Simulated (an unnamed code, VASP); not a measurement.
**SiSnH2: VASP beside the unnamed code**

Wanted: the spread between two codes on one cell, functional and k mesh. Of the first pair: The structure shown is the start of the unnamed-code relaxation below; VASP solves that cell, so the two are compared at the walk's first step.

Program: the unnamed code. Level of theory: plane waves, with VASP 6.6.1 beside it; PBE. Results are calculated unless marked as measured.

## (1) The structure

The cell holds 4 atoms: 1 Si, 1 Sn and 2 H. Its edges and angles: a = 4.074 Å, b = 4.074 Å, c = 35.000 Å, α = 90.0°, β = 90.0°, γ = 120.0°. Vacuum lies along c.

## (2) the unnamed code: relaxation, PBE

The unnamed code runs on its PAW soft_1 files.

The two programs are compared at the cell with which this relaxation starts, whose forces are those of its first step.

Input file input.yaml:

```yaml
crystal:
  lattice:
    - [4.0736818, 0.0, 0.0]
    - [-2.0368409, 3.5279119257, 0.0]
    - [0.0, 0.0, 35.0]
  atoms:
    - { symbol: Si, position: [0.3333333333, 0.6666666667, 0.5159561905] }
    - { symbol: Sn, position: [0.6666666667, 0.3333333333, 0.4921980953] }
    - { symbol: H, position: [0.3333333333, 0.6666666667, 0.5557561905] }
    - { symbol: H, position: [0.6666666667, 0.3333333333, 0.4442438095] }
  periodic: [true, true, false]
kpoints:
  mp_grid: { grid: [6, 6, 1] }
hamiltonian:
  xc: pbe
  pseudopotentials: { kind: paw, paw: { folder: soft_1 } }
scf:
  occupations: { method: fermi_dirac, width: 0.02 }
relax:
  f_tol: 0.01
  max_steps: 100
  cell: {}
```

Run with:

```
> dft run input.yaml --threads 4 --pin off --max-ram 17510MiB --backend cpu --events-out ev --progress --plain --runs-dir out
```

Numbers of over 12 decimals in the logs are rounded to 6 here.

The program printed:

```text
Engine: dft, aarch64-unknown-linux-gnu
Pseudopotentials: kind: paw
Pseudopotential: Si, paw, valence charge 4, recommended cutoff 420 eV (normal), soft_1/Si.paw
Pseudopotential: Sn, paw, valence charge 14, recommended cutoff 420 eV (normal), soft_1/Sn.paw
Pseudopotential: H, paw, valence charge 1, recommended cutoff 420 eV (normal), soft_1/H.paw
Functional definition: PBE
  parameter kappa = 0.804
  parameter beta = 0.066725
  exchange = pbe_x(kappa = kappa, mu = beta*pi^2/3)
  correlation = pbe_c(beta = beta)
Crystal: 4 atoms, lattice volume = 503.006 Å³
Basis set: ecut = 420 eV, 9801 PW (Γ), exchange–correlation on 60×60×480 points (8 copies of the dense FFT grid, shifted against one another)
Bands: 14, of which v1, the nominal top of the filled ones, is band 10 counted from 1 (9 counted from 0)
Symmetry: 6 space group operations
Space group: P3m1 (ITA 156), of the structure as read, at distance tolerance 8.0e-5 Å
k-points: 7 of 36 (time reversal used)
Non-local potential: Si, projectors of the file, l = 0: 2, l = 1: 2, l = 2: 1
Non-local potential: Sn, projectors of the file, l = 0: 2, l = 1: 2, l = 2: 2, l = 3: 1
Non-local potential: H, projectors of the file, l = 0: 2, l = 1: 1
PAW form: soft (Blöchl's): semilocal exchange-correlation on the pseudo side does not see the compensation charge
PAW one-centre angular grid: Si, 110 points (default); XC on 64 Gauss nodes
PAW one-centre angular grid: Sn, 590 points (default); XC on 64 Gauss nodes
PAW one-centre angular grid: H, 110 points (default); XC on 64 Gauss nodes
Initial density: superposition of atomic densities (neutral atoms: chi_scale 0, normalization atom)
Initial wavefunctions: pseudopotential atomic-orbital guess
Functional: x = pbe(κ = 0.804, μ = 0.219515), c = pbe(β = 0.066725)
SCF iter   1: F=—  HF=-6691.702893 eV  |F-HF|=—  |Δ(HF+E_count)|=         —  Δρ=2.33e-2  dr2=2.69e0  ethr=3.10e-3  ⟨swp⟩=14.1  Hψ=1036  notcnv=0
preconditioner: auto → none  [insulator: Δε(μ)=2.071 eV  Ē_g=9.279 eV  σ=0.020 eV  W_gap=1.00  n_scr=16 (ndim 8)  ℏωp=5.2 eV  f_vac=0.799  D(μ)=0.00/eV (n_scr^D=0)  ε∞_Penn≈1.3]
SCF iter   2: F=—  HF=-6690.935821 eV  |F-HF|=—  |Δ(HF+E_count)|=   7.67e-1  Δρ=8.48e-3  dr2=5.10e-1  ethr=3.10e-3  ⟨swp⟩=5.0  Hψ=287  notcnv=0
SCF iter   3: F=—  HF=-6691.013302 eV  |F-HF|=—  |Δ(HF+E_count)|=   7.75e-2  Δρ=5.28e-3  dr2=1.08e0  ethr=2.55e-3  ⟨swp⟩=5.7  Hψ=372  notcnv=0
SCF iter   4: F=—  HF=-6690.815480 eV  |F-HF|=—  |Δ(HF+E_count)|=   1.98e-1  Δρ=1.33e-3  dr2=1.32e-2  ethr=2.55e-3  ⟨swp⟩=5.4  Hψ=357  notcnv=0
SCF iter   5: F=—  HF=-6690.814379 eV  |F-HF|=—  |Δ(HF+E_count)|=   1.10e-3  Δρ=4.59e-4  dr2=6.82e-4  ethr=6.61e-5  ⟨swp⟩=4.4  Hψ=232  notcnv=0
SCF iter   6: F=—  HF=-6690.814523 eV  |F-HF|=—  |Δ(HF+E_count)|=   1.45e-4  Δρ=8.39e-5  dr2=6.37e-5  ethr=3.41e-6  ⟨swp⟩=2.6  Hψ=198  notcnv=0
SCF iter   7: F=—  HF=-6690.814549 eV  |F-HF|=—  |Δ(HF+E_count)|=   2.60e-5  Δρ=2.31e-5  dr2=3.97e-6  ethr=3.18e-7  ⟨swp⟩=2.7  Hψ=171  notcnv=0
SCF iter   8: F=-6690.814549 eV  HF=-6690.814549 eV  |F-HF|=1.20e-8  |Δ(HF+E_count)|=   2.57e-7  Δρ=3.81e-6  dr2=8.77e-8  ethr=5.00e-10  ⟨swp⟩=6.1  Hψ=596  notcnv=0
SCF 1 converged in 8 iterations: F = -6690.814549 eV  dr2 = 8.77e-8
  greatest PAW one-centre occupation: 0.990 electrons in one spin orbital (limit 2), on the Sn atom at site 1 (counted from 0), in its partial waves of l = 2
relax step   1: F+E_penalty+E_count = -6690.81454936 eV  Δ(F+E_penalty+E_count) = +0.000e0 eV  max|allowed force component| = 2.221e0 eV/Å  Δτ_max = 0.0000 Å  P = +4.066 N/m  Ω = 503.006 Å³  fix = [c, alpha, beta]  reactions: c +0.000 N/m  (8 SCF iters, dr2 threshold 1.00e-7 eV, accepted)
[...]
relax step   4: F+E_penalty+E_count = -6691.12529128 eV  Δ(F+E_penalty+E_count) = -1.392e-2 eV  max|allowed force component| = 3.624e-2 eV/Å  Δτ_max = 0.0376 Å  P = +0.024 N/m  Ω = 563.074 Å³  energy of the carried Pulay correction = -2.516e-3 eV  fix = [c, alpha, beta]  reactions: c +0.000 N/m  (6 SCF iters, dr2 threshold 4.00e-7 eV, accepted)
[...]
relax step   5: F+E_penalty+E_count = -6691.12541834 eV  Δ(F+E_penalty+E_count) = -1.271e-4 eV  max|allowed force component| = 1.031e-2 eV/Å  Δτ_max = 0.0047 Å  P = +0.002 N/m  Ω = 563.053 Å³  energy of the carried Pulay correction = -2.516e-3 eV  fix = [c, alpha, beta]  reactions: c +0.000 N/m  (5 SCF iters, dr2 threshold 8.21e-8 eV, accepted)
[...]
relax step   6: F+E_penalty+E_count = -6691.12542052 eV  Δ(F+E_penalty+E_count) = -2.189e-6 eV  max|allowed force component| = 1.053e-3 eV/Å  Δτ_max = 0.0003 Å  P = +0.001 N/m  Ω = 563.081 Å³  energy of the carried Pulay correction = -2.517e-3 eV  fix = [c, alpha, beta]  reactions: c +0.000 N/m  (4 SCF iters, dr2 threshold 6.64e-9 eV, accepted)
[...]
relax step   7: F+E_penalty+E_count = -6691.12892862 eV  Δ(F+E_penalty+E_count) = -3.508e-3 eV  max|allowed force component| = 5.224e-4 eV/Å  Δτ_max = 0.0000 Å  P = +0.021 N/m  Ω = 563.081 Å³  fix = [c, alpha, beta]  reactions: c +0.000 N/m  stress off target by 2.15e-2 N/m on what of the cell is left free  SCF on the basis re-selected at this cell (its energy is not comparable with the rows above)  (9 SCF iters)
basis re-selected at this cell: Δ(F+E_penalty+E_count) = -3.508e-3 eV, ΔP = +0.021 N/m vs the last step (what re-selecting the basis moved, of the pressure what is left beyond the Pulay correction that the steps carried, after the strain that the cell walked since its last selection, with what the two solves' SCF thresholds leave and, on support functions, any second-order correction that the steps lacked; it is no m [...]
SCF converged after 9 iterations
Free energy (F): -6691.128929 eV
Harris-Foulkes:  -6691.128929 eV  (|F-HF|=1.87e-9)
Internal energy: -6691.128929 eV  (E = F + TS)
E sigma→0 (E₀):  -6691.128929 eV
Fermi energy:    -4.406072 eV
--- Per-component energies (eV) ---
  E_band       = -350.205923
  E_kinetic    = 233.469821
  E_local      = -18894.532491  (includes V_loc(G=0)·N_el)
  E_nonlocal   = 168.835686
  E_hartree    = 9309.506711
  E_xc         = -198.121192
  E_vxc        = -148.336079  (∫ρ·V_xc dr)
  E_paw        = -4883.410545  (= ΣΔE_a)
  E_vpaw       = -328.654759  (= ΣTr[D̂ρ^β])
  E_aug_tail   = -0.001535  (compensation charges beyond the density's cutoff)
  E_ewald      = 7573.124615
  E_smearing   = -0.000000  (= −TS)
  E_closure    = -0.000000  (closes the sum)
  Σ components = -6691.128929   (vs F -6691.128929, Δ=0.00e0)
--- Forces (eV/Å), atoms counted from 1 ---
  atom   1  Si     0.00000000    -0.00000000     0.00025211
  atom   2  Sn     0.00000000     0.00000000    -0.00052243
  atom   3  H      0.00000000     0.00000000    -0.00005312
  atom   4  H      0.00000000    -0.00000000     0.00032343
  max |Σ_I F_I| component: 1.58e-8 eV/Å
--- 2D stress c σ (N/m, compression-positive) ---
        0.021474      -0.000000      -0.000000
       -0.000000       0.021474      -0.000000
       -0.000000      -0.000000       0.000000
  P = ½ c Tr σ = 0.0215 N/m
--- Relaxed structure (6 steps of the walk, 6 accepted, 1 SCFs on fresh bases) ---
  F+E_penalty+E_count = -6691.12892862 eV   max|allowed force component| = 5.224e-4 eV/Å   (the final SCF, on the basis selected at the relaxed cell)
  cell:  # Å, volume = 563.0811 Å³
    - [4.310088, 0.0, 0]
    - [-2.155044, 3.732646, 0]
    - [0, 0, 35.0]
  atoms:
    - { symbol: Si, position: [0.333333, 0.666667, 0.514715] }
    - { symbol: Sn, position: [0.666667, 0.333333, 0.492656] }
    - { symbol: H, position: [0.333333, 0.666667, 0.557640] }
    - { symbol: H, position: [0.666667, 0.333333, 0.443143] }
```

Elapsed: 16 s, on 4 threads of Arm Neoverse N1, shared host; peak memory 0.68 GiB.

## (3) VASP: single point, PBE, start cell, pair 1

The same cell, functional, mesh and smearing now go to VASP, with its own data sets.

Lines of VASP's logs that name or quote its potential files are left out.

Input file INCAR:

```
SYSTEM = SiSnH2
PREC = Accurate
ENCUT = 400
EDIFF = 1E-06
NELM = 120
ISMEAR = -1
SIGMA = 0.02
LREAL = .FALSE.
ALGO = Normal
GGA = PE
NBANDS = 16
LORBIT = 11
LWAVE = .FALSE.
LCHARG = .FALSE.
ISIF = 2
LDIPOL = .TRUE.
IDIPOL = 3
DIPOL = 0.5 0.5 0.502
LVHAR = .TRUE.
LASPH = .TRUE.
GGA_COMPAT = .FALSE.
EFERMI = MIDGAP
NELMDL = -8
```

Input file POSCAR:

```
SiSnH2
1.0
    4.0736820000      0.0000000000      0.0000000000
   -2.0368410000      3.5279120000      0.0000000000
    0.0000000000      0.0000000000     35.0000000000
Si Sn H
1 1 2
Direct
    0.3333332861      0.6666665722      0.5159562000
    0.6666667139      0.3333334278      0.4921980857
    0.3333332861      0.6666665722      0.5557562000
    0.6666667139      0.3333334278      0.4442438000
```

Input file KPOINTS:

```
Automatic mesh
0
Gamma
6 6 1
0 0 0
```

Potentials, in the order of the species: Si, Sn_d and H (PBE family, release 64).

Run with:

```
> mpirun -np 1 vasp_std
```

The program printed:

```text
[banner, memory and clock lines left out]
running    1 mpi-ranks, on    1 nodes
 distrk:  each k-point on    1 cores,    1 groups
 distr:  one band on    1 cores,    1 groups

 POSCAR found type information on POSCAR SiSnH
 POSCAR found :  3 types and       4 ions
 LDA part: xc-table for (Slater+PW92), standard interpolation
 POSCAR, INCAR and KPOINTS ok, starting setup
 FFT: planning ... GRIDC
 FFT: planning ... GRID_SOFT
 FFT: planning ... GRID
 WAVECAR not read
 entering main loop
       N       E                     dE             d eps       ncg     rms          rms(c)
DAV:   1     0.912206239104E+02    0.91221E+02   -0.72126E+03   288   0.684E+02
DAV:   2    -0.824290737663E+01   -0.99464E+02   -0.97182E+02   264   0.195E+02
DAV:   3    -0.157670580750E+02   -0.75242E+01   -0.75103E+01   312   0.631E+01
DAV:   4    -0.159476308580E+02   -0.18057E+00   -0.18052E+00   336   0.127E+01
DAV:   5    -0.159515969041E+02   -0.39660E-02   -0.39659E-02   360   0.144E+00
DAV:   6    -0.159516550405E+02   -0.58136E-04   -0.58136E-04   344   0.129E-01
DAV:   7    -0.159516572921E+02   -0.22516E-05   -0.22516E-05   360   0.227E-02
DAV:   8    -0.159516573661E+02   -0.74058E-07   -0.74022E-07   288   0.377E-03    0.684E+00
DAV:   9    -0.152696270547E+02    0.68203E+00   -0.50848E-01   288   0.599E+00    0.395E+00
DAV:  10    -0.150239036458E+02    0.24572E+00   -0.10430E+00   320   0.547E+00    0.746E-01
DAV:  11    -0.150134407040E+02    0.10463E-01   -0.10376E-01   328   0.245E+00    0.445E-01
DAV:  12    -0.150111007905E+02    0.23399E-02   -0.16495E-02   352   0.618E-01    0.174E-01
DAV:  13    -0.150096747044E+02    0.14261E-02   -0.18291E-03   392   0.254E-01    0.884E-02
DAV:  14    -0.150083360510E+02    0.13387E-02   -0.10731E-03   320   0.174E-01    0.390E-02
[...]
DAV:  20    -0.150097286373E+02   -0.12008E-03   -0.60365E-06   264   0.145E-02    0.195E-03
DAV:  21    -0.150097931692E+02   -0.64532E-04   -0.22606E-06   296   0.638E-03    0.162E-03
DAV:  22    -0.150098454386E+02   -0.52269E-04   -0.14722E-06   232   0.429E-03    0.904E-04
DAV:  23    -0.150098672304E+02   -0.21792E-04   -0.48315E-07   224   0.273E-03    0.955E-04
DAV:  24    -0.150098801343E+02   -0.12904E-04   -0.35468E-07   208   0.193E-03    0.232E-04
DAV:  25    -0.150098826022E+02   -0.24679E-05   -0.46809E-08   224   0.793E-04    0.333E-04
DAV:  26    -0.150098838656E+02   -0.12634E-05   -0.14612E-08   200   0.588E-04    0.707E-05
DAV:  27    -0.150098841062E+02   -0.24059E-06   -0.38840E-09   240   0.299E-04
   1 F= -.15009884E+02 E0= -.15009884E+02  d E =-.149475E-21
```

[end of part 1 of 2]

[Lines on the potential files, build, host, timing and source positions are cut from VASP's logs without a mark.]

[Logs are printed without paths, hosts, clocks, repeated set-up lines and the standing remarks that a program may print on its own settings, such as how far it seeks lower states.]

[Hosts, paths, dates, database ids (printed as entryN), source tags and the programs' standing remarks are cut or masked in the printed files.]

[VASP runs that did not converge can be left out without a line of their own.]
